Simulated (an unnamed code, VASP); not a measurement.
# Cross-check of SrO between VASP and the unnamed code

Aim: how closely do two programs agree when they are given the same cell, functional and k mesh? The cell is taken from a series of runs on this material, whose earlier steps may have relaxed, scaled, displaced or heated it; both programs get it as it stands.

Method: plane waves, with VASP 6.6.1 beside it; HSE06, in the unnamed code.

## (1) Starting point

The structure is cubic, space group Fm-3m (No. 225). The conventional cell has a = 5.156 Å, b = 5.156 Å, c = 5.156 Å, α = 90.00°, β = 90.00°, γ = 90.00°. Nearest to Sr lie 6 O at 2.58 Å. Nearest to O lie 6 Sr at 2.58 Å. Farther neighbours and most contacts between anions are not listed.

## (2) the unnamed code: single point, HSE06

The unnamed code runs on its PAW soft_1 files.

A single point takes one fixed geometry, so differences don't come from the geometry; what else differs is listed under the comparison.

The input, input.yaml:

```yaml
crystal:
  lattice:
    - [0.0, 2.578233366, 2.578233366]
    - [2.578233366, 0.0, 2.578233366]
    - [2.578233366, 2.578233366, 0.0]
  atoms:
    - { symbol: Sr, position: [0.0, 0.0, 0.0] }
    - { symbol: O, position: [0.5, 0.5, 0.5] }
kpoints:
  mp_grid: { grid: [6, 6, 6] }
scf:
  occupations: { method: fermi_dirac, width: 0.02 }
hamiltonian:
  xc: hse06
  pseudopotentials: { kind: paw, paw: { folder: soft_1 } }
basis:
  ecutwfc: 600
output:
  forces: true
  stress: true
```

Command:

```sh
dft run input.yaml --threads 8 --pin off --max-ram 18432MiB --backend cpu --events-out ev --progress --plain --runs-dir out
```

Numbers of over 12 decimals in the logs are rounded to 6 here.

What it wrote:

```text
Warning: output.stress: scf.convergence.dr2_threshold = 1e-7 eV (the SCF's general default) is looser than the 2e-10 eV advised for a printed stress (1e-10 eV for each atom of the cell: 2). What an SCF threshold leaves in a stress goes as its square root, and in the free energy as the threshold itself, and one threshold admits the most on a small cell: [figures from the program's tests cut] Set scf.convergence.dr2_threshold to 2e-10 eV or tighter. The threshold is an SCF's pass mark: one that does not reach it within its budget of iterations ends unconverged, or closes short of it on a stop that the run arms, and scf.convergence.dr2_threshold's page says what that costs each kind of run
Warning: output.stress: scf.exx.energy_threshold = 1e-6 eV is looser than the 2e-8 eV advised for a stress under a hybrid functional (1e-8 eV for each atom of the cell: 2). Every SCF of the exchange loop can meet its threshold on dr2 while the loop round them stops early: no threshold on dr2 bounds what that leaves in the stress. Set scf.exx.energy_threshold to 2e-8 eV or tighter. The threshold is the loop's pass mark: a loop that does not reach it within its budget of cycles ends unconverged, and scf.exx.energy_threshold's page has the law
Engine: dft, aarch64-unknown-linux-gnu
Pseudopotentials: kind: paw
Pseudopotential: Sr, paw, valence charge 10, recommended cutoff 420 eV (normal), soft_1/Sr.paw
Pseudopotential: O, paw, valence charge 6, recommended cutoff 420 eV (normal), soft_1/O.paw
Functional definition: HSE06
  parameter a = 0.25
  parameter omega = 0.11/bohr
  exchange = pbe_x - a*pbe_x_sr(omega) + a*exact_x_sr(omega)
  correlation = pbe_c
Crystal: 2 atoms, lattice volume = 34.277 Å³
Basis set: ecut = 600 eV, 1139 PW (Γ), exchange–correlation on 60×60×60 points (8 copies of the dense FFT grid, shifted against one another)
Bands: 12, of which v1, the nominal top of the filled ones, is band 8 counted from 1 (7 counted from 0)
Symmetry: 48 space group operations
Space group: Fm-3m (ITA 225), of the structure as read, at distance tolerance 3.2e-5 Å
k-points: 16 of 216
Non-local potential: Sr, projectors of the file, l = 0: 3, l = 1: 2, l = 2: 2
Non-local potential: O, projectors of the file, l = 0: 2, l = 1: 2, l = 2: 1
PAW form: soft (Blöchl's): semilocal exchange-correlation on the pseudo side does not see the compensation charge
PAW frozen core: Sr, regenerated for the run's functional, and the local potential with it (the file was generated under x = pbe(κ = 0.804, μ = 0.219515), c = pbe(β = 0.066725))
PAW frozen core: O, regenerated for the run's functional, and the local potential with it (the file was generated under x = pbe(κ = 0.804, μ = 0.219515), c = pbe(β = 0.066725))
PAW one-centre angular grid: Sr, 110 points (default); XC on 64 Gauss nodes
PAW one-centre angular grid: O, 110 points (default); XC on 96 Gauss nodes
Initial density: superposition of atomic densities (chi_scale 0.1, normalization cell, long waves kept (reshape's long-wave potential 0.00 eV rms))
Initial wavefunctions: pseudopotential atomic-orbital guess
Functional: x = pbe(κ = 0.804, μ = 0.219515), c = pbe(β = 0.066725), warm-up for x = pbe(κ = 0.804, μ = 0.219515) + 0.25 (exact − pbe) at short range (hse, ω = 0.207870 Å⁻¹), c = pbe(β = 0.066725); HSE06 as pw.x's `hse` composes it (authors' and Libxc's form: `xc: wpbeh`)
SCF iter   1: F=—  HF=-4115.007794 eV  |F-HF|=—  |Δ(HF+E_count)|=         —  Δρ=8.57e-2  dr2=2.11e0  ethr=1.00e-1  ⟨swp⟩=6.5  Hψ=722  notcnv=0
preconditioner: auto → none  [insulator: Δε(μ)=2.027 eV  Ē_g=15.948 eV  σ=0.020 eV  W_gap=1.00  n_scr=8 (ndim 8)  ℏωp=23.7 eV  f_vac=0.000  D(μ)=0.00/eV (n_scr^D=0)]
iter 2 solved again at ethr=5.05e-4 eV; its pass at ethr=1.32e-2 eV (dr2=8.07e-2 eV) is discarded
SCF iter   2: F=—  HF=-4114.607400 eV  |F-HF|=—  |Δ(HF+E_count)|=   4.00e-1  Δρ=1.58e-2  dr2=7.68e-2  ethr=5.05e-4  ⟨swp⟩=4.6  Hψ=959  notcnv=0  defer=8
SCF iter   3: F=—  HF=-4114.640527 eV  |F-HF|=—  |Δ(HF+E_count)|=   3.31e-2  Δρ=6.69e-3  dr2=1.39e-2  ethr=4.80e-4  ⟨swp⟩=3.1  Hψ=416  notcnv=0  defer=4
SCF iter   4: F=—  HF=-4114.651773 eV  |F-HF|=—  |Δ(HF+E_count)|=   1.12e-2  Δρ=1.92e-3  dr2=1.68e-3  ethr=8.68e-5  ⟨swp⟩=3.9  Hψ=485  notcnv=0  defer=5
SCF iter   5: F=-4114.651854 eV  HF=-4114.651923 eV  |F-HF|=6.89e-5  |Δ(HF+E_count)|=   1.50e-4  Δρ=4.62e-4  dr2=1.06e-4  ethr=1.05e-5  ⟨swp⟩=3.8  Hψ=483  notcnv=0  defer=3
SCF 1 stopped early in 5 iterations: F = -4114.651854 eV  dr2 = 1.06e-4
  greatest PAW one-centre occupation: 0.987 electrons in one spin orbital (limit 2), on the Sr atom at site 0 (counted from 0), in its partial waves of l = 0
Initial density: handed on by an earlier stage of this run
Initial wavefunctions: those handed on with the density
Functional: x = pbe(κ = 0.804, μ = 0.219515) + 0.25 (exact − pbe) at short range (hse, ω = 0.207870 Å⁻¹), c = pbe(β = 0.066725); HSE06 as pw.x's `hse` composes it (authors' and Libxc's form: `xc: wpbeh`)
Exchange kernel: α = 0.2500, screened, ω = 0.2079 Å⁻¹, Wigner–Seitz truncation, v(0) = 1045.8940 eV·Å³, q-mesh 6×6×6, nearest image of the exchange supercell L = 21.88 Å, pair-density grid 18×18×18, without the augmentation charges, whose exchange is taken in its separable form by FFT convolution over the k-point mesh (sized by the pseudopotential files, 24×24×24 at the most), smooth part of the exact exchange by density-matrix convolution
Frozen-core exchange: fock
SCF iter   1: F=—  HF=-4117.007998 eV  |F-HF|=—  |Δ(HF+E_count)|=         —  Δρ=8.26e-3  dr2=3.88e-2  ethr=6.63e-6  ⟨swp⟩=6.5  Hψ=891  notcnv=0
preconditioner: auto → none  [insulator: Δε(μ)=4.965 eV  Ē_g=18.433 eV  σ=0.020 eV  W_gap=1.00  n_scr=8 (ndim 8)  ℏωp=23.7 eV  f_vac=0.000  D(μ)=0.00/eV (n_scr^D=0)]
SCF iter   2: F=—  HF=-4116.997290 eV  |F-HF|=—  |Δ(HF+E_count)|=   1.07e-2  Δρ=3.62e-3  dr2=2.73e-3  ethr=6.63e-6  ⟨swp⟩=4.9  Hψ=684  notcnv=0
SCF iter   3: F=—  HF=-4117.001745 eV  |F-HF|=—  |Δ(HF+E_count)|=   4.46e-3  Δρ=1.49e-3  dr2=5.04e-4  ethr=6.63e-6  ⟨swp⟩=4.1  Hψ=558  notcnv=0  defer=1
SCF iter   4: F=—  HF=-4117.001619 eV  |F-HF|=—  |Δ(HF+E_count)|=   1.25e-4  Δρ=1.65e-4  dr2=5.64e-6  ethr=2.81e-6  ⟨swp⟩=3.4  Hψ=405  notcnv=0
SCF iter   5: F=-4117.001618 eV  HF=-4117.001619 eV  |F-HF|=4.83e-7  |Δ(HF+E_count)|=   4.74e-7  Δρ=4.29e-5  dr2=2.25e-6  ethr=2.51e-8  ⟨swp⟩=4.2  Hψ=434  notcnv=0
SCF 2 stopped early in 5 iterations: F = -4117.001618 eV  dr2 = 2.25e-6
  greatest PAW one-centre occupation: 0.988 electrons in one spin orbital (limit 2), on the Sr atom at site 0 (counted from 0), in its partial waves of l = 0
hybrid outer 1: dexx = +5.599e-3 eV, tail = 1.09e-5 eV
Exchange kernel: α = 0.2500, screened, ω = 0.2079 Å⁻¹, Wigner–Seitz truncation, v(0) = 1045.8940 eV·Å³, q-mesh 6×6×6, nearest image of the exchange supercell L = 21.88 Å, pair-density grid 18×18×18, without the augmentation charges, whose exchange is taken in its separable form by FFT convolution over the k-point mesh (sized by the pseudopotential files, 24×24×24 at the most), smooth part of the exact exchange by density-matrix convolution
Frozen-core exchange: fock
SCF iter   1: F=—  HF=-4117.001649 eV  |F-HF|=—  |Δ(HF+E_count)|=         —  Δρ=1.07e-4  dr2=2.38e-6  ethr=3.39e-7  ⟨swp⟩=4.9  Hψ=529  notcnv=0
preconditioner: auto → none  [insulator: Δε(μ)=4.793 eV  Ē_g=18.384 eV  σ=0.020 eV  W_gap=1.00  n_scr=8 (ndim 8)  ℏωp=23.7 eV  f_vac=0.000  D(μ)=0.00/eV (n_scr^D=0)]
SCF iter   2: F=—  HF=-4117.001649 eV  |F-HF|=—  |Δ(HF+E_count)|=   4.38e-7  Δρ=3.48e-5  dr2=3.99e-7  ethr=1.47e-8  ⟨swp⟩=3.1  Hψ=345  notcnv=0
SCF iter   3: F=—  HF=-4117.001649 eV  |F-HF|=—  |Δ(HF+E_count)|=   3.64e-8  Δρ=3.17e-5  dr2=4.12e-7  ethr=2.33e-9  ⟨swp⟩=4.2  Hψ=432  notcnv=0
SCF iter   4: F=—  HF=-4117.001649 eV  |F-HF|=—  |Δ(HF+E_count)|=   8.38e-8  Δρ=1.53e-5  dr2=1.19e-7  ethr=2.33e-9  ⟨swp⟩=2.0  Hψ=320  notcnv=0
SCF iter   5: F=—  HF=-4117.001649 eV  |F-HF|=—  |Δ(HF+E_count)|=   1.82e-8  Δρ=2.28e-6  dr2=2.20e-8  ethr=5.84e-10  ⟨swp⟩=3.0  Hψ=366  notcnv=0
SCF iter   6: F=—  HF=-4117.001649 eV  |F-HF|=—  |Δ(HF+E_count)|=   3.13e-7  Δρ=1.30e-5  dr2=4.38e-8  ethr=9.66e-12  ⟨swp⟩=5.4  Hψ=755  notcnv=0  defer=1
SCF iter   7: F=-4117.001649 eV  HF=-4117.001649 eV  |F-HF|=1.14e-9  |Δ(HF+E_count)|=   1.09e-8  Δρ=2.10e-6  dr2=1.81e-9  ethr=9.66e-12  ⟨swp⟩=4.8  Hψ=519  notcnv=0
SCF 3 converged in 7 iterations: F = -4117.001649 eV  dr2 = 1.81e-9
  Residual-converged pass: ⟨swp⟩=2.4  Hψ=330  notcnv=0  max |occ|·‖R‖ = 2.4e-6 eV (tolerance 2.4e-6 eV)  dr2=1.80e-9  dr2_onsite=3.75e-11  max |Δocc| = 0.0e0
hybrid outer 2: dexx = +4.040e-7 eV, tail = 6.66e-9 eV, Δε = 6.40e-4 eV (about 1.59e-5 eV left of the loop's levels)
hybrid SCF converged: 2 outer / 12 inner (+5 warm-up), last move |dexx| = 4.04e-7 eV, tail = 6.66e-9 eV
Stability not checked: this state was not tested for a lower state beside it, because the functional holds exact exchange (a hybrid, or Hartree-Fock), whose exchange loop this test does not read (fock_operator; see scf.lower_state_search)
Free energy (F): -4117.001649 eV
Frozen-core exchange: fock
Harris-Foulkes:  -4117.001649 eV  (|F-HF|=1.14e-9)
Internal energy: -4117.001649 eV  (E = F + TS)
E sigma→0 (E₀):  -4117.001649 eV
Fermi energy:    9.198437 eV
--- Per-component energies (eV) ---
  E_band       = -86.977967
  E_kinetic    = 405.070972
  E_local      = -884.214889  (includes V_loc(G=0)·N_el)
  E_nonlocal   = 283.564954
  E_hartree    = 236.348570
  E_xc         = -199.248765
  E_vxc        = -199.322354  (∫ρ·V_xc dr)
  E_exx        = -42.937896  (= α·E_x^exact, valence–valence)
  E_paw        = -2861.966379  (= ΣΔE_a)
  E_vpaw       = -78.898704  (= ΣTr[D̂ρ^β])
  E_aug_tail   = 0.000182  (compensation charges beyond the density's cutoff)
  E_ewald      = -1053.219720
  E_core_change = -0.398679  (= ΣΔE_core)
  E_smearing   = -0.000000  (= −TS)
  E_closure    = 0.000000  (closes the sum)
  Σ components = -4117.001649   (vs F -4117.001649, Δ=-9.09e-13)
--- Forces (eV/Å), atoms counted from 1 ---
  atom   1  Sr    -0.00000000     0.00000000     0.00000000
  atom   2  O      0.00000000     0.00000000     0.00000000
  max |Σ_I F_I| component: 1.34e-29 eV/Å
--- Stress (GPa, compression-positive) ---
       -0.162125       0.000000       0.000000
        0.000000      -0.162125       0.000000
       -0.000000      -0.000000      -0.162125
  P = ⅓ Tr σ = -0.1621 GPa (-1.621 kbar)
--- Band table (eV; the first three rows and the last of 16) ---
  k-point 0: bands = ["-27.4298", "-9.7208", "-7.7994", "-7.7994", "-7.7994", "6.8005", "6.8005", "6.8005", "12.2284"]
  k-point 1: bands = ["-27.3941", "-10.1351", "-7.8183", "-7.8183", "-7.4660", "6.0907", "6.4735", "6.4735", "13.3964"]
  k-point 2: bands = ["-27.3217", "-10.7500", "-7.8556", "-7.8556", "-7.0140", "5.0243", "5.9008", "5.9008", "14.6321"]
  k-point 15: bands = ["-27.2422", "-10.1212", "-8.6539", "-8.3441", "-7.5549", "5.8853", "6.3222", "6.4697", "13.0060"]
  guard bands above this table: 3 of the run's 12 bands. The solve was not asked for them (output.publish_guard_bands: true or output.eigenvalues: true publishes all)
```

Together with a second run for the bands (not shown), it took 2 min on 8 threads of Arm Neoverse V1, shared host.

The run ends at a pressure of -0.16 GPa.

(Continued in part 2 of 2.)

[Lines on the potential files, build, host, timing and source positions are cut from VASP's logs without a mark.]

[Logs are printed without paths, hosts, clocks, repeated set-up lines and the standing remarks that a program may print on its own settings, such as how far it seeks lower states.]

[Hosts, paths, dates, database ids (printed as entryN), source tags and the programs' standing remarks are cut or masked in the printed files.]

[VASP runs that did not converge can be left out without a line of their own.]
